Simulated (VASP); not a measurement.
VASP input:

**INCAR**
```
SYSTEM = NiPt3
PREC = Accurate
ENCUT = 400
EDIFF = 1E-6
NELM = 100
ALGO = Normal
LREAL = .FALSE.
LASPH = .TRUE.
ISMEAR = 1
SIGMA = 0.1
LMAXMIX = 6
ISPIN = 2
LORBIT = 10
LWAVE = .FALSE.
LCHARG = .FALSE.
ISIF = 2
METAGGA = R2SCAN
LEPSILON = .TRUE.
```

POSCAR:
```
NiPt3
1
    3.8550400000     0.0000000000     0.0000000000
    0.0000000000     3.8550400000     0.0000000000
    0.0000000000     0.0000000000     3.8550400000
Ni Pt
1 3
Direct
  0.0000000000   0.0000000000   0.0000000000
  0.0000000000   0.5000000000   0.5000000000
  0.5000000000   0.0000000000   0.5000000000
  0.5000000000   0.5000000000   0.0000000000
```

KPOINTS:
```
Automatic mesh
0
Gamma
6 6 6
0 0 0
```

POTCAR, in this order: Ni Pt (PBE.64 set). Program: vasp_std. The INCAR's line for the spin-polarised start is left out here.

Output of the run:

File standard output:
```
 POSCAR found type information on POSCAR NiPt
 POSCAR found :  2 types and       4 ions
 Reading from existing POTCAR
 Reading from existing POTCAR

 -----------------------------------------------------------------------------
|                                                                             |
|               ----> ADVICE to this user running VASP <----                  |
|                                                                             |
|     You enforced a specific xc type in the INCAR file but a different       |
|     type was found in the POTCAR file.                                      |
|     I HOPE YOU KNOW WHAT YOU ARE DOING!                                     |
|                                                                             |
 -----------------------------------------------------------------------------

 LDA part: xc-table for (None), standard interpolation
 POSCAR, INCAR and KPOINTS ok, starting setup
 WAVECAR not read
 entering main loop
       N       E                     dE             d eps       ncg     rms          rms(c)
DAV:   1     0.104673629257E+03    0.10467E+03   -0.17084E+04  2016   0.144E+03
DAV:   2    -0.166244565923E+03   -0.27092E+03   -0.26102E+03  2328   0.341E+02
DAV:   3    -0.178550302334E+03   -0.12306E+02   -0.11788E+02  2209   0.789E+01
DAV:   4    -0.178816210126E+03   -0.26591E+00   -0.26533E+00  2253   0.115E+01
DAV:   5    -0.178823589821E+03   -0.73797E-02   -0.73781E-02  2293   0.195E+00    0.259E+01
DAV:   6    -0.172301755918E+03    0.65218E+01   -0.51797E+01  2383   0.125E+02    0.289E+01
DAV:   7    -0.166640768944E+03    0.56610E+01   -0.12936E+01  2535   0.108E+02    0.104E+01
DAV:   8    -0.166859996541E+03   -0.21923E+00   -0.13734E+00  2348   0.922E+00    0.742E+00
DAV:   9    -0.167017413998E+03   -0.15742E+00   -0.25607E+00  2559   0.261E+01    0.775E+00
DAV:  10    -0.166788223474E+03    0.22919E+00   -0.28439E-01  2519   0.152E+01    0.272E+00
DAV:  11    -0.166770113448E+03    0.18110E-01   -0.45403E-02  2842   0.344E+00    0.690E-01
DAV:  12    -0.166774748390E+03   -0.46349E-02   -0.56775E-03  2166   0.756E-01    0.467E-01
DAV:  13    -0.166774549681E+03    0.19871E-03   -0.12446E-03  2756   0.603E-01    0.113E-01
DAV:  14    -0.166774685570E+03   -0.13589E-03   -0.21648E-04  2126   0.136E-01    0.881E-02
DAV:  15    -0.166774690562E+03   -0.49922E-05   -0.14735E-04  2688   0.241E-01    0.612E-02
DAV:  16    -0.166774699174E+03   -0.86116E-05   -0.40096E-05  2560   0.106E-01    0.172E-02
DAV:  17    -0.166774704640E+03   -0.54664E-05   -0.55193E-06  1734   0.405E-02    0.990E-03
DAV:  18    -0.166774707536E+03   -0.28963E-05   -0.29937E-06  1236   0.201E-02    0.645E-03
DAV:  19    -0.166774708597E+03   -0.10606E-05   -0.49781E-07  1069   0.111E-02    0.392E-03
DAV:  20    -0.166774709119E+03   -0.52222E-06   -0.11230E-07  1067   0.419E-03
   1 F= -.16677471E+03 E0= -.16677393E+03  d E =-.234155E-02  mag=     1.7217

 -----------------------------------------------------------------------------
|                                                                             |
|     EEEEEEE  RRRRRR   RRRRRR   OOOOOOO  RRRRRR      ###     ###     ###     |
|     E        R     R  R     R  O     O  R     R     ###     ###     ###     |
|     E        R     R  R     R  O     O  R     R     ###     ###     ###     |
|     EEEEE    RRRRRR   RRRRRR   O     O  RRRRRR       #       #       #      |
|     E        R   R    R   R    O     O  R   R                               |
|     E        R    R   R    R   O     O  R    R      ###     ###     ###     |
|     EEEEEEE  R     R  R     R  OOOOOOO  R     R     ###     ###     ###     |
|                                                                             |
|     You have switched on METAGGA and linear-response routines. This         |
|     combination is currently not supported. If you have selected            |
|     LEPSILON=.TRUE., you can try using LCALCEPS=.TRUE. instead. In all      |
|     other cases, VASP will stop. SOOO sorry...                              |
|                                                                             |
|       ---->  I REFUSE TO CONTINUE WITH THIS SICK JOB ... BYE!!! <----       |
|                                                                             |
 -----------------------------------------------------------------------------
```

Problem. From input and log, find the fault in this run and mend it.

Solution. The cause: LEPSILON was set with a meta-GGA. VASP stops with an error: You have switched on METAGGA and linear-response routines. This combination is currently not supported. If you have selected LEPSILON=.TRUE., you can try using LCALCEPS=.TRUE. instead. In all other cases, VASP will stop. SOOO sorry... ----> I REFUSE TO CONTINUE WITH THIS SICK JOB ... BYE!!! <---- To mend it, use a GGA with LEPSILON, or finite fields (LCALCEPS) with the meta-GGA. The plain static run on this cell (PBE GGA, plane waves, VASP's PBE PAW potentials (set 64)) converges, and its OSZICAR ends with
```
   1 F= -.24005656E+02 E0= -.24004524E+02  d E =-.339537E-02  mag=     0.8946
```

The structure comes from a computed database's NiPt3 entry (Pm-3m); how it stands against other phases isn't given here. The cell was not relaxed at this level.
